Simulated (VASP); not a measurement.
Output of a VASP run:

File OSZICAR:
```
       N       E                     dE             d eps       ncg     rms          rms(c)
DAV:   1     0.964673132634E+02    0.96467E+02   -0.99294E+03   576   0.123E+03
DAV:   2    -0.193074270559E+01   -0.98398E+02   -0.95789E+02   704   0.242E+02
DAV:   3    -0.650324198418E+01   -0.45725E+01   -0.45614E+01   608   0.472E+01
DAV:   4    -0.654240863827E+01   -0.39167E-01   -0.39162E-01   692   0.525E+00
DAV:   5    -0.654295327652E+01   -0.54464E-03   -0.54464E-03   674   0.607E-01    0.276E+00
DAV:   6    -0.599021652530E+01    0.55274E+00   -0.10633E+00   650   0.560E+00    0.181E+00
DAV:   7    -0.594076071530E+01    0.49456E-01   -0.24559E-01   572   0.231E+00    0.119E+00
DAV:   8    -0.593849346814E+01    0.22672E-02   -0.42687E-02   596   0.140E+00    0.256E-01
DAV:   9    -0.593741469134E+01    0.10788E-02   -0.71657E-03   686   0.399E-01    0.148E-01
DAV:  10    -0.593784733949E+01   -0.43265E-03   -0.86241E-04   584   0.181E-01    0.475E-02
DAV:  11    -0.593784949571E+01   -0.21562E-05   -0.39997E-05   698   0.437E-02    0.937E-03
DAV:  12    -0.593785225972E+01   -0.27640E-05   -0.53835E-06   590   0.128E-02    0.595E-03
DAV:  13    -0.593785197183E+01    0.28789E-06   -0.39483E-07   668   0.407E-03    0.345E-04
DAV:  14    -0.593785197803E+01   -0.61964E-08   -0.29423E-08   304   0.963E-04
   1 F= -.64948984E+01 E0= -.64948984E+01  d E =-.754288E-12
```

OUTCAR:
```
------------------------ aborting loop because EDIFF is reached ----------------------------------------
 Edisp (eV)   -0.55705
  FORCE on cell =-STRESS in cart. coord.  units (eV):
  Direction    XX          YY          ZZ          XY          YZ          ZX
  --------------------------------------------------------------------------------------
  Total      -0.00391    -0.00391    -0.00391     0.00000     0.00000    -0.00000
  in kB      -0.09109    -0.09109    -0.09109     0.00000     0.00000    -0.00000
  external pressure =       -0.09 kB  Pullay stress =        0.00 kB
  volume of cell :       68.84
      direct lattice vectors                 reciprocal lattice vectors
     4.098407867  0.000000000  0.000000000     0.243997189  0.000000000  0.000000000
     0.000000000  4.098407867  0.000000000     0.000000000  0.243997189  0.000000000
     0.000000000  0.000000000  4.098407867     0.000000000  0.000000000  0.243997189
  FREE ENERGIE OF THE ION-ELECTRON SYSTEM (eV)
  ---------------------------------------------------
  free  energy   TOTEN  =        -6.4948984202 eV

  energy  without entropy=       -6.4948984202  energy(sigma->0) =       -6.49489842
```
(Selected blocks of OUTCAR.)

File POSCAR:
```
TlCl
1
    4.0984078669     0.0000000000     0.0000000000
    0.0000000000     4.0984078669     0.0000000000
    0.0000000000     0.0000000000     4.0984078669
Tl Cl
1 1
Direct
  0.0000000000   0.0000000000   0.0000000000
  0.5000000000   0.5000000000   0.5000000000
```

Write an INCAR and KPOINTS that could have produced this output.

Several could match; the one computed here: the input of the run itself, PBE GGA with D3 dispersion (zero damping), plane waves, VASP's PBE PAW potentials (set 64).

**KPOINTS**
```
K-points
0
gamma
7 7 7
```

### INCAR
```
LREAL=.FALSE.
LMAXMIX=4   # l cut-off of mixed one-centre charges
SIGMA=0.05   # width (eV)
ALGO=Normal   # blocked Davidson
GGA=PE
ENCUT=520   # plane-wave cut-off (eV)
PREC=Accurate
SYSTEM=TlCl
ISMEAR=0   # Gaussian
IVDW=11
LASPH=.TRUE.   # aspherical one-centre terms
NELM=100
LWAVE=.FALSE.
ISIF=2   # forces and stress, cell fixed
LCHARG=.FALSE.
EDIFF=1E-7   # SCF stop (eV)
```

POTCAR, in this order: Tl_d Cl (PBE.64 set). Program: vasp_std.

The compound is TlCl in the CsCl type structure. It was relaxed first, which changed the volume by +22 %.
